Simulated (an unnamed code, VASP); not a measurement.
# As2S3 (relaxed from arsenic sulfide glass) in two plane-wave programs, part 2 of 3

One calculation is typed for both programs; each brings its own data sets. How far apart do they land? Of the first pair: The structure shown is the end of the unnamed-code relaxation below.

VASP 6.6.1 and the unnamed code.

So far: The starting structure; the unnamed code: relaxation, PBE.

## (3) VASP: single point, PBE, cell relaxed in part, pair 1

Level of this step: PBE; plane waves and PAW (As, S) (VASP).

The same cell, functional, mesh and smearing now go to VASP, with its own data sets.

Lines of VASP's logs that name or quote its potential files are left out.

The input, INCAR:

```
SYSTEM = As2S3
PREC = Accurate
ENCUT = 500
EDIFF = 1E-06
NELM = 120
ISMEAR = -1
SIGMA = 0.05
LREAL = Auto
ALGO = Normal
GGA = PE
NBANDS = 176
LORBIT = 11
LWAVE = .FALSE.
LCHARG = .FALSE.
ISIF = 2
LASPH = .TRUE.
GGA_COMPAT = .FALSE.
EFERMI = MIDGAP
NCORE = 2
```

The input, POSCAR:

```
As2S3
1.0
   11.3858300000      0.0000000000      0.0000000000
    0.0000000000     11.4199500000      0.0000000000
    0.0000000000      0.0000000000     11.8968200000
As S
20 30
Direct
    0.4199800000      0.8670400000      0.0845200000
    0.9132100000      0.1677200000      0.5058500000
    0.5719100000      0.3183400000      0.5134500000
    0.1623700000      0.7518100000      0.4090500000
    0.2764600000      0.4377500000      0.4007900000
    0.0318200000      0.0545700000      0.3678000000
    0.9417900000      0.3517100000      0.9136100000
    0.2296800000      0.4851500000      0.9851300000
    0.8470200000      0.5565000000      0.6998900000
    0.3747100000      0.3229700000      0.0279400000
    0.7900500000      0.8056200000      0.4811900000
    0.7996800000      0.7727800000      0.9341300000
    0.1376000000      0.4805100000      0.5739500000
    0.0667500000      0.8822000000      0.7649500000
    0.5919300000      0.2883900000      0.8058300000
    0.6273900000      0.5057000000      0.7418800000
    0.3074700000      0.7612700000      0.5735900000
    0.9138200000      0.1255500000      0.9168200000
    0.1844000000      0.0210200000      0.0007600000
    0.6794000000      0.9118100000      0.2429000000
    0.1406700000      0.3419900000      0.8781200000
    0.7025200000      0.6734600000      0.0466500000
    0.2495100000      0.5989000000      0.6747800000
    0.0152900000      0.8942600000      0.4829800000
    0.8764600000      0.3537900000      0.7323100000
    0.0448000000      0.0873200000      0.7782900000
    0.7711500000      0.7061500000      0.3320800000
    0.3410600000      0.6057800000      0.3495000000
    0.5475200000      0.0180100000      0.0400500000
    0.1255400000      0.4940500000      0.1522000000
    0.6896300000      0.9693000000      0.4295400000
    0.1115500000      0.1822200000      0.4951100000
    0.0391600000      0.6046500000      0.4621500000
    0.5657700000      0.5118100000      0.5604000000
    0.9387800000      0.6250500000      0.8474100000
    0.1099300000      0.8417100000      0.9487000000
    0.8631200000      0.3404300000      0.4133600000
    0.0211000000      0.1029100000      0.0801700000
    0.5900300000      0.0902400000      0.1932400000
    0.4165700000      0.2936500000      0.3897100000
    0.6676100000      0.7836500000      0.7682400000
    0.1509600000      0.3594200000      0.2616200000
    0.2650000000      0.9661800000      0.1685800000
    0.3987600000      0.2837200000      0.8366100000
    0.2556000000      0.9060200000      0.6939400000
    0.5350500000      0.6716600000      0.8050500000
    0.6546000000      0.3228300000      0.9852700000
    0.5347900000      0.4431800000      0.0433800000
    0.5030000000      0.8088700000      0.2459900000
    0.6934600000      0.3174900000      0.3582900000
```

The input, KPOINTS:

```
Automatic mesh
0
Gamma
1 1 1
0 0 0
```

Potentials, in the order of the species: As and S (PBE family, release 64).

Launch:

```bash
> mpirun -np 8 vasp_gam
```

Numbers of over 12 decimals in the logs are rounded to 6 here.

The log of the run:

```text
[banner, memory and clock lines left out]
running    8 mpi-ranks, on    1 nodes
[...]
LDA part: xc-table for (Slater+PW92), standard interpolation
 POSCAR, INCAR and KPOINTS ok, starting setup
[...]
entering main loop
       N       E                     dE             d eps       ncg     rms          rms(c)
DAV:   1     0.228703494315E+04    0.22870E+04   -0.12237E+05   352   0.135E+03
DAV:   2     0.740545538328E+02   -0.22130E+04   -0.21240E+04   464   0.248E+02
DAV:   3    -0.212706873022E+03   -0.28676E+03   -0.28276E+03   416   0.932E+01
DAV:   4    -0.225018830209E+03   -0.12312E+02   -0.12217E+02   480   0.208E+01
[...]
DAV:  17    -0.218947891905E+03   -0.63154E-05   -0.25410E-05   496   0.929E-03    0.136E-02
DAV:  18    -0.218947890871E+03    0.10337E-05   -0.26621E-06   288   0.453E-03    0.863E-03
DAV:  19    -0.218947891668E+03   -0.79720E-06   -0.14281E-06   248   0.245E-03
   1 F= -.21894789E+03 E0= -.21894784E+03  d E =-.109296E-03
```

From OUTCAR (step 3):

```text
  Total        0.2164820      0.2231952      0.7163403      2.2323762     -0.8231618     -0.3286077
  in kB        0.2242191      0.2311722      0.7419424      2.3121615     -0.8525817     -0.3403522
  external PRESSURE =       0.3991112 kB  Pullay stress =       0.0000000 kB

 POSITION                                       TOTAL-FORCE (eV/Angst)
 -----------------------------------------------------------------------------------
      4.78182      9.90155      1.00552        -0.030206     -0.019905     -0.030989
     10.39765      1.91535      6.01801        -0.040916      0.001701      0.022594
      6.51167      3.63543      6.10842        -0.001716     -0.028174     -0.002015
      1.84872      8.58563      4.86639         0.017408      0.035106     -0.028756
      3.14773      4.99908      4.76813        -0.002832      0.035655     -0.011706
      0.36230      0.62319      4.37565         0.028852      0.001847     -0.032176
     10.72306      4.01651     10.86905         0.008028      0.026446      0.015431
      2.61510      5.54039     11.71991        -0.026278      0.018531     -0.034910
      9.64403      6.35520      8.32647         0.009344     -0.009902     -0.018843
      4.26638      3.68830      0.33240         0.027935     -0.017880      0.020669
      8.99537      9.20014      5.72463         0.014156     -0.035634      0.031133
      9.10502      8.82511     11.11318        -0.012266      0.004026     -0.021141
      1.56669      5.48740      6.82818         0.006843     -0.033889     -0.008313
      0.76000     10.07468      9.10047        -0.034752     -0.012135     -0.004759
[...]
-----------------------------------------------------------------------------------
    total drift:                               -0.000945      0.021164     -0.013363

  FREE ENERGIE OF THE ION-ELECTRON SYSTEM (eV)
  ---------------------------------------------------
  free  energy   TOTEN  =      -218.9478916682 eV

  energy  without entropy=     -218.9477823720  energy(sigma->0) =     -218.94783702

[... 3 further parts left out ...]
[key lines of the parts left out:]
E-fermi :   1.6352
```

The run ends at a pressure of 0.04 GPa, with forces up to 0.17 eV/Å.

## (4) Comparison

Known differences besides the potentials themselves: the data sets hold 480 valence electrons in the unnamed code (on its default PAW (the set named soft_2) files) and 280 in VASP; the cutoff is 350 eV in the unnamed code and 500 eV in VASP (PREC = Accurate, projectors in real space); the unnamed code's pressure holds a Pulay correction, VASP's none; the unnamed code's log warns that its cutoff lies below the recommended one. Total energies have different zeros and are not compared.

Compared:

```csv
quantity,unnamed code,VASP,difference
pressure (GPa),0.06,0.04,+0.02
gap on the k mesh (eV),0.985,0.993,-0.009
```

Forces on 7 of the 50 atoms, those with the largest forces and the largest differences (eV/Å; atoms numbered as in POSCAR):

```csv
atom,"unnamed code x, y, z","VASP x, y, z"
S29,"0.017, 0.023, 0.016","0.047, 0.075, 0.128"
S30,"-0.008, 0.014, 0.007","0.005, -0.083, 0.090"
S39,"-0.009, 0.019, -0.020","-0.042, -0.036, -0.129"
S41,"-0.011, -0.017, 0.002","-0.117, -0.107, 0.032"
S46,"0.023, 0.028, 0.002","0.124, 0.111, -0.024"
S47,"0.006, -0.001, 0.004","-0.078, 0.082, 0.048"
S48,"-0.018, -0.006, -0.001","0.070, -0.078, -0.044"
```

The forces differ by 35 meV/Å r.m.s., which is 91.2 % of the r.m.s. force of 0.038 eV/Å (both taken over all components). A gap on the mesh is an upper bound, since the band edges may lie between its points.

## (5) the unnamed code: relaxation, PBE

The two programs are compared at the cell with which this relaxation starts, whose forces are those of its first step. The cell compared in this pair holds 1282.28 Å³, against 1546.89 Å³ for the pair before.

The structure compared here is the start of the unnamed-code relaxation; VASP solves that cell, so the two are compared at the walk's first step.

The input, input.yaml:

```yaml
crystal:
  lattice:
    - [10.8641, 0.0, 0.0]
    - [0.0, 10.8641, 0.0]
    - [0.0, 0.0, 10.8641]
  atoms:
    - { symbol: As, position: [0.46883, 0.90706, 0.17023] }
    - { symbol: As, position: [0.92817, 0.23045, 0.41882] }
    - { symbol: As, position: [0.60269, 0.36586, 0.47469] }
    - { symbol: As, position: [0.19969, 0.80511, 0.36238] }
    - { symbol: As, position: [0.2999, 0.47048, 0.34735] }
    - { symbol: As, position: [0.07209, 0.0978, 0.30262] }
    - { symbol: As, position: [0.92394, 0.2962, 0.74843] }
    - { symbol: As, position: [0.21776, 0.47449, 0.8763] }
    - { symbol: As, position: [0.81069, 0.58632, 0.74604] }
    - { symbol: As, position: [0.31693, 0.2827, 0.96948] }
    - { symbol: As, position: [0.81427, 0.88216, 0.67213] }
    - { symbol: As, position: [0.76312, 0.66778, 0.04807] }
    - { symbol: As, position: [0.085, 0.49289, 0.47047] }
    - { symbol: As, position: [0.08629, 0.73638, 0.85304] }
    - { symbol: As, position: [0.62541, 0.21578, 0.84943] }
    - { symbol: As, position: [0.59078, 0.51134, 0.7416] }
    - { symbol: As, position: [0.259, 0.77593, 0.59774] }
    - { symbol: As, position: [0.87127, 0.00647, 0.91499] }
    - { symbol: As, position: [0.221, 0.02104, 0.94725] }
    - { symbol: As, position: [0.70249, 0.908, 0.36751] }
    - { symbol: S, position: [0.13267, 0.31573, 0.75831] }
    - { symbol: S, position: [0.63374, 0.70926, 0.19796] }
    - { symbol: S, position: [0.19962, 0.58007, 0.63872] }
    - { symbol: S, position: [0.02774, 0.92749, 0.41005] }
    - { symbol: S, position: [0.86773, 0.45386, 0.59434] }
    - { symbol: S, position: [0.92616, 0.80917, 0.00471] }
    - { symbol: S, position: [0.76874, 0.71907, 0.56449] }
    - { symbol: S, position: [0.37046, 0.63683, 0.27275] }
    - { symbol: S, position: [0.66107, 0.0169, 0.08485] }
    - { symbol: S, position: [0.11254, 0.4855, 0.0811] }
    - { symbol: S, position: [0.73942, 0.03566, 0.54788] }
    - { symbol: S, position: [0.13352, 0.23321, 0.47534] }
    - { symbol: S, position: [0.0468, 0.66427, 0.35793] }
    - { symbol: S, position: [0.53894, 0.55826, 0.54128] }
    - { symbol: S, position: [0.86423, 0.41348, 0.88962] }
    - { symbol: S, position: [0.2481, 0.8122, 0.96631] }
    - { symbol: S, position: [0.89843, 0.40924, 0.30032] }
    - { symbol: S, position: [0.00952, 0.13499, 0.98185] }
    - { symbol: S, position: [0.75506, 0.07648, 0.22587] }
    - { symbol: S, position: [0.44153, 0.32159, 0.34829] }
    - { symbol: S, position: [0.65747, 0.79563, 0.8839] }
    - { symbol: S, position: [0.18416, 0.35246, 0.19426] }
    - { symbol: S, position: [0.30366, 0.05092, 0.1255] }
    - { symbol: S, position: [0.42667, 0.16989, 0.80937] }
    - { symbol: S, position: [0.09256, 0.88222, 0.69401] }
    - { symbol: S, position: [0.51554, 0.67736, 0.83547] }
    - { symbol: S, position: [0.59832, 0.28959, 0.04462] }
    - { symbol: S, position: [0.46821, 0.41313, 0.02789] }
    - { symbol: S, position: [0.49837, 0.9763, 0.36966] }
    - { symbol: S, position: [0.70614, 0.41212, 0.29253] }
kpoints:
  mp_grid: { grid: [1, 1, 1] }
hamiltonian:
  xc: pbe
scf:
  occupations: { method: fermi_dirac, width: 0.05 }
output:
  forces: true
  stress: true
relax:
  f_tol: 0.04
  max_steps: 90
  cell: { stress_tol: 0.1, fix: [alpha, beta, gamma] }
```

Launch:

```bash
> dft run input.yaml --threads 4 --pin off --max-ram 15360MiB --backend cpu --events-out ev --progress --plain --runs-dir out
```

The log of the run:

```text
[...]
Crystal: 50 atoms, lattice volume = 1282.275 Å³
Basis set: ecut = 420 eV, 25173 PW (Γ), exchange–correlation on 150×150×150 points (8 copies of the dense FFT grid, shifted against one another)
Bands: 290, of which v1, the nominal top of the filled ones, is band 240 counted from 1 (239 counted from 0)
Symmetry: 1 space group operations
[...]
k-points: 1
[...]
- { symbol: S, position: [1.044801, 1.087319, -0.221710] }
    - { symbol: S, position: [0.771147, 0.706155, 0.332077] }
    - { symbol: S, position: [0.341057, 0.605784, 0.349499] }
[...]
- { symbol: S, position: [0.654599, 0.322833, -0.014729] }
    - { symbol: S, position: [0.534789, 0.443182, 0.043378] }
    - { symbol: S, position: [0.502999, 0.808871, 0.245989] }
    - { symbol: S, position: [0.693461, 0.317494, 0.358287] }
[key lines of the parts left out:]
SCF converged after 6 iterations
Free energy (F): -124186.432762 eV
Fermi energy:    3.583633 eV
P = ⅓ Tr σ = 0.0512 GPa (0.512 kbar)
```

The job ended after 11 min (4 threads of Arm Neoverse V1, shared host; peak memory 1.5 GiB).

## (6) VASP: single point, PBE, start cell, pair 2

The same cell, functional, mesh and smearing now go to VASP, with its own data sets.

INCAR, as its differences from that of step 3:

```diff
@@ -2,3 +2,3 @@
 PREC = Accurate
-ENCUT = 500
+ENCUT = 400
 EDIFF = 1E-06
```

The input, POSCAR:

```
As2S3
1.0
   10.8641000000      0.0000000000      0.0000000000
    0.0000000000     10.8641000000      0.0000000000
    0.0000000000      0.0000000000     10.8641000000
As S
20 30
Direct
    0.4688285270      0.9070608702      0.1702303918
    0.9281670824      0.2304470688      0.4188197826
    0.6026914333      0.3658563526      0.4746918751
    0.1996944063      0.8051104095      0.3623770032
    0.2998959877      0.4704761554      0.3473458455
    0.0720906472      0.0977991734      0.3026205576
    0.9239421581      0.2961957272      0.7484283098
    0.2177630913      0.4744893733      0.8762990031
    0.8106884141      0.5863163999      0.7460443111
    0.3169337543      0.2827017424      0.9694774533
    0.8142690145      0.8821623512      0.6721311475
    0.7631188962      0.6677773585      0.0480665679
    0.0849955358      0.4928894248      0.4704669508
    0.0862933883      0.7363794516      0.8530389080
    0.6254084554      0.2157840962      0.8494306938
    0.5907806445      0.5113354995      0.7415984757
    0.2589998251      0.7759317385      0.5977393433
    0.8712732762      0.0064708535      0.9149860550
    0.2210031204      0.0210417798      0.9472482764
    0.7024880110      0.9079997423      0.3675131856
    0.1326663046      0.3157279480      0.7583140803
    0.6337386438      0.7092626172      0.1979639363
    0.1996207693      0.5800664574      0.6387183476
    0.0277427491      0.9274859399      0.4100477720
    0.8677294944      0.4538618017      0.5943428356
    0.9261604735      0.8091696505      0.0047127696
    0.7687429239      0.7190655462      0.5644922267
    0.3704586666      0.6368313988      0.2727515395
    0.6610671846      0.0168996972      0.0848482617
    0.1125357830      0.4854981084      0.0811019781
    0.7394169789      0.0356587292      0.5478778730
    0.1335223350      0.2332084572      0.4753361990
    0.0467963292      0.6642703952      0.3579311678
    0.5389401791      0.5582606935      0.5412781547
    0.8642317357      0.4134810983      0.8896181000
    0.2481015455      0.8121979731      0.9663110612
    0.8984269291      0.4092377647      0.3003194006
    0.0095175854      0.1349858709      0.9818484734
    0.7550556420      0.0764812548      0.2258723686
    0.4415276001      0.3215912961      0.3482939222
    0.6574681750      0.7956296426      0.8839020259
    0.1841569941      0.3524636187      0.1942636758
    0.3036606806      0.0509200026      0.1254958993
    0.4266713303      0.1698898206      0.8093721523
    0.0925617400      0.8822175790      0.6940105485
    0.5155420145      0.6773593763      0.8354672729
    0.5983192349      0.2895868042      0.0446240370
    0.4682118169      0.4131313224      0.0278900231
    0.4983661785      0.9762980827      0.3696578640
    0.7061422483      0.4121188133      0.2925322852
```

KPOINTS is that of step 3.

Launch:

```bash
> mpirun -np 8 vasp_gam
```

The log of the run:

```text
[... set-up lines as in an earlier step ...]
 entering main loop
       N       E                     dE             d eps       ncg     rms          rms(c)
DAV:   1     0.207838684504E+04    0.20784E+04   -0.11246E+05   352   0.115E+03
DAV:   2     0.348699909012E+02   -0.20435E+04   -0.19550E+04   464   0.242E+02
DAV:   3    -0.208656406175E+03   -0.24353E+03   -0.23870E+03   416   0.867E+01
DAV:   4    -0.218984121932E+03   -0.10328E+02   -0.10220E+02   472   0.192E+01
[...]
DAV:  18    -0.213503368843E+03   -0.16594E-05   -0.14227E-06   248   0.256E-03    0.422E-03
DAV:  19    -0.213503370099E+03   -0.12562E-05   -0.90444E-07   224   0.183E-03    0.243E-03
DAV:  20    -0.213503369984E+03    0.11475E-06   -0.18080E-07   224   0.896E-04
   1 F= -.21350337E+03 E0= -.21350199E+03  d E =-.276913E-02
```

From OUTCAR (step 6):

```text
  Total        7.9763256     13.2143550     11.0620821     -1.3193439      2.3896724      0.8949315
  in kB        9.9662595     16.5110726     13.8218506     -1.6484939      2.9858479      1.1181990
  external PRESSURE =      13.4330609 kB  Pullay stress =       0.0000000 kB

 POSITION                                       TOTAL-FORCE (eV/Angst)
 -----------------------------------------------------------------------------------
      5.09340      9.85440      1.84940         0.194586     -0.023572      0.294535
     10.08370      2.50360      4.55010         0.190241     -0.135376      0.308704
      6.54770      3.97470      5.15710         0.154868      0.497576     -0.056441
      2.16950      8.74680      3.93690         0.128769     -0.126219      0.441498
      3.25810      5.11130      3.77360        -0.625901      0.047911      0.024623
      0.78320      1.06250      3.28770         0.257980      0.469902      0.566987
     10.03780      3.21790      8.13100         0.433283     -0.575534     -1.311962
      2.36580      5.15490      9.52020        -0.666052     -0.469505      0.769680
      8.80740      6.36980      8.10510         0.344398      0.054510      0.104049
      3.44320      3.07130     10.53250         0.032337      0.101417     -0.301686
      8.84630      9.58390      7.30210        -0.297307      0.230625     -0.418012
      8.29060      7.25480      0.52220        -0.965944      0.498570     -0.207697
      0.92340      5.35480      5.11120         0.488583      0.383335     -0.251389
      0.93750      8.00010      9.26750         0.147619      0.038622      0.080695
[...]
-----------------------------------------------------------------------------------
    total drift:                                0.008697     -0.009358      0.002651

  FREE ENERGIE OF THE ION-ELECTRON SYSTEM (eV)
  ---------------------------------------------------
  free  energy   TOTEN  =      -213.5033699841 eV

  energy  without entropy=     -213.5006008573  energy(sigma->0) =     -213.50198542

[... 1 part as in an earlier step ...]

[... 2 further parts left out ...]
[key lines of the parts left out:]
E-fermi :   3.1456
```

The run ends at a pressure of 1.34 GPa, with forces up to 1.9 eV/Å.

## (7) Comparison

What differs besides the data sets and the points named for the pairs above, as far as they apply: the data sets hold 480 valence electrons in the unnamed code (on its default PAW (the set named soft_2) files) and 280 in VASP; the cutoff is 420 eV in the unnamed code and 400 eV in VASP (PREC = Accurate, projectors in real space). Total energies have different zeros and are not compared.

Forces on 7 of the 50 atoms, those with the largest forces and the largest differences (eV/Å; atoms numbered as in POSCAR):

```csv
atom,"unnamed code x, y, z","VASP x, y, z"
As7,"0.449, -0.540, -1.289","0.433, -0.576, -1.312"
S29,"-0.473, -0.650, -1.449","-0.374, -0.594, -1.294"
S35,"-0.665, 0.768, 1.546","-0.676, 0.792, 1.579"
S39,"0.426, -0.041, 1.609","0.323, -0.105, 1.459"
S43,"0.754, 0.390, 1.120","0.766, 0.399, 1.151"
S47,"1.227, -0.809, 0.266","1.085, -0.676, 0.259"
S48,"-0.774, 1.008, -0.314","-0.624, 0.892, -0.292"
```

The forces differ by 41 meV/Å r.m.s., which is 8.3 % of the r.m.s. force of 0.492 eV/Å (both taken over all components).

(Continued in part 3 of 3.)

[Lines on the potential files, build, host, timing and source positions are cut from VASP's logs without a mark.]

[Logs are printed without paths, hosts, clocks, repeated set-up lines and the standing remarks that a program may print on its own settings, such as how far it seeks lower states.]

[Hosts, paths, dates, database ids (printed as entryN), source tags and the programs' standing remarks are cut or masked in the printed files.]

[VASP runs that did not converge can be left out without a line of their own.]
